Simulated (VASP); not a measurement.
Calculation: PBE0 hybrid, VASP's PBE PAW potentials (set 64) (plane waves; VASP).

A VASP calculation is set up with these files.

### POSCAR
```
Mg2Si
1
    0.0000000000     3.1797975135     3.1797975135
    3.1797975135     0.0000000000     3.1797975135
    3.1797975135     3.1797975135     0.0000000000
Mg Si
2 1
Direct
  0.2500000000   0.2500000000   0.2500000000
  0.7500000000   0.7500000000   0.7500000000
  0.0000000000   0.0000000000   1.0000000000
```

**KPOINTS**
```
Automatic mesh
0
Gamma
4 4 4
0 0 0
```

### INCAR
```
! general
SYSTEM  =Mg2Si
PREC    =Accurate
ENCUT   =520
LREAL   =F
LASPH   =T
ISYM    =3

! electronic loop
EDIFF   =1E-6
NELM    =60
ALGO    =Normal

! smearing
ISMEAR  =0
SIGMA   =0.05

! functional
GGA     =PE
LHFCALC =T
AEXX    =0.25
HFRCUT  =-1
PRECFOCK=Fast

! ions
ISIF    =2

! output
LWAVE   =F
LCHARG  =F
```

**KPOINTS_OPT**
```
named points and PBE's band edges
8
Reciprocal
  0.000000   0.000000   0.000000 1 ! GAMMA
  0.500000   0.000000   0.500000 1 ! X
  0.500000   0.500000   0.500000 1 ! L
  0.500000   0.250000   0.750000 1 ! W
  0.375000   0.375000   0.750000 1 ! K
  0.625000   0.250000   0.625000 1 ! U
  0.035710   0.035710   0.035710 1 ! near an edge
  0.464290   0.000000   0.464290 1 ! near an edge
```

POTCAR, in this order: Mg Si (PBE.64 set). Program: vasp_std. Read from the step before: WAVECAR.

Output of the run:

OSZICAR:
```
       N       E                     dE             d eps       ncg     rms          rms(c)
DAV:   1    -0.102891596883E+02   -0.10289E+02   -0.40955E-01   128   0.454E+00    0.235E+00
DAV:   2    -0.102934211190E+02   -0.42614E-02   -0.13090E-02   136   0.930E-01    0.158E+00
DAV:   3    -0.102931060993E+02    0.31502E-03   -0.35048E-04   136   0.154E-01    0.939E-01
DAV:   4    -0.102929403457E+02    0.16575E-03   -0.80568E-05   152   0.594E-02    0.548E-01
DAV:   5    -0.102928842738E+02    0.56072E-04   -0.36832E-05   152   0.389E-02    0.316E-01
DAV:   6    -0.102928646156E+02    0.19658E-04   -0.99928E-06   136   0.216E-02    0.181E-01
DAV:   7    -0.102928571793E+02    0.74364E-05   -0.24387E-06   120   0.116E-02    0.104E-01
DAV:   8    -0.102928543514E+02    0.28278E-05   -0.87660E-07    64   0.758E-03    0.592E-02
DAV:   9    -0.102928533014E+02    0.10500E-05   -0.39605E-07    64   0.544E-03    0.331E-02
DAV:  10    -0.102928529162E+02    0.38524E-06   -0.12862E-07    64   0.318E-03
   1 F= -.10292853E+02 E0= -.10292853E+02  d E =-.194289E-16
```

File OUTCAR:
```
------------------------ aborting loop because EDIFF is reached ----------------------------------------
  FORCE on cell =-STRESS in cart. coord.  units (eV):
  Direction    XX          YY          ZZ          XY          YZ          ZX
  --------------------------------------------------------------------------------------
  Total       -0.4054500     -0.4054500     -0.4054500     -0.0000000      0.0000000      0.0000000
  in kB      -10.1022822    -10.1022822    -10.1022822     -0.0000000      0.0000000      0.0000000
  external PRESSURE =     -10.1022822 kB  Pullay stress =       0.0000000 kB
  volume of cell :       64.30
      direct lattice vectors                 reciprocal lattice vectors
     0.000000000  3.179797514  3.179797514    -0.157242717  0.157242717  0.157242717
     3.179797514  0.000000000  3.179797514     0.157242717 -0.157242717  0.157242717
     3.179797514  3.179797514  0.000000000     0.157242717  0.157242717 -0.157242717
  FREE ENERGIE OF THE ION-ELECTRON SYSTEM (eV)
  ---------------------------------------------------
  free  energy   TOTEN  =       -10.2928529162 eV

  energy  without entropy=      -10.2928529162  energy(sigma->0) =      -10.29285292

  exchange ACFDT corr.  =         0.00000000  see jH, gK, PRB 81, 115126
```
(Selected blocks of OUTCAR.)

**stdout**
```
...
 Reading from existing POTCAR
 LDA part: xc-table for (Slater+PW92), standard interpolation
 found WAVECAR, reading the header
 POSCAR, INCAR and KPOINTS ok, starting setup
 HFRCUT set to (new)   9.94122535582109
 reading WAVECAR
 the WAVECAR file was read successfully
 initial charge from wavefunction
 entering main loop
       N       E                     dE             d eps       ncg     rms          rms(c)
DAV:   1    -0.102891596883E+02   -0.10289E+02   -0.40955E-01   128   0.454E+00    0.235E+00
DAV:   2    -0.102934211190E+02   -0.42614E-02   -0.13090E-02   136   0.930E-01    0.158E+00
DAV:   3    -0.102931060993E+02    0.31502E-03   -0.35048E-04   136   0.154E-01    0.939E-01
DAV:   4    -0.102929403457E+02    0.16575E-03   -0.80568E-05   152   0.594E-02    0.548E-01
DAV:   5    -0.102928842738E+02    0.56072E-04   -0.36832E-05   152   0.389E-02    0.316E-01
DAV:   6    -0.102928646156E+02    0.19658E-04   -0.99928E-06   136   0.216E-02    0.181E-01
DAV:   7    -0.102928571793E+02    0.74364E-05   -0.24387E-06   120   0.116E-02    0.104E-01
DAV:   8    -0.102928543514E+02    0.28278E-05   -0.87660E-07    64   0.758E-03    0.592E-02
DAV:   9    -0.102928533014E+02    0.10500E-05   -0.39605E-07    64   0.544E-03    0.331E-02
DAV:  10    -0.102928529162E+02    0.38524E-06   -0.12862E-07    64   0.318E-03
   1 F= -.10292853E+02 E0= -.10292853E+02  d E =-.194289E-16
 Start KPOINTS_OPT (optional k-point list driver)
k-point batch [1-8\8]

 -----------------------------------------------------------------------------
|                     _     ____    _    _    _____     _                     |
|                    | |   |  _ \  | |  | |  / ____|   | |                    |
|                    | |   | |_) | | |  | | | |  __    | |                    |
|                    |_|   |  _ <  | |  | | | | |_ |   |_|                    |
|                     _    | |_) | | |__| | | |__| |    _                     |
|                    (_)   |____/   \____/   \_____|   (_)                    |
|                                                                             |
|                                                                             |
|     internal error in CHECK_GEN_LAYOUT: G-vectors changed at ik:12 old:     |
|     1744 new: 1740                                                          |
|                                                                             |
|     If you are not a developer, you should not encounter this problem.      |
|     Please submit a bug report.                                             |
|                                                                             |
 -----------------------------------------------------------------------------
```

VASP stops with an error: internal error in CHECK_GEN_LAYOUT: G-vectors changed at ik:12 old: 1744 new: 1740 If you are not a developer, you should not encounter this problem. Please submit a bug report.

The compound is Mg2Si in the antifluorite structure. It was relaxed first with PBE, not PBE0, so a pressure remains. The k-mesh is coarse (spacing up to 0.43 per Å, 2π included), so the numbers may not be converged in it.
